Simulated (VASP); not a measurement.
Input:

```
AuCu3
1.0
    3.70870     0.00000     0.00000
    0.00000     3.70870     0.00000
    0.00000     0.00000     3.70870
Cu Au
3 1
Direct
  0.00000   0.50000   0.50000
  0.50000   0.00000   0.50000
  0.50000   0.50000   0.00000
  0.00000   0.00000   0.00000
```

These are PW91 GGA, VASP's PBE PAW potentials (set 64) (plane waves; VASP 6.6.1) values and carry that method's errors. Numerical set-up: 520 eV cut-off, 8×8×8 Γ-centred mesh, first-order Methfessel-Paxton smearing of 0.10 eV, potentials Cu Au.

### Question
Give the stress tensor in GPa (positive for a compressed cell).

### Answer

```
10.82   0.00   0.00
 0.00  10.82   0.00
 0.00   0.00  10.82
```
The pressure is its mean diagonal, 10.82 GPa.

The compound is Cu3Au in the L1_2 structure. This cell is one point of a volume scan, at 0.94 of the reference volume.
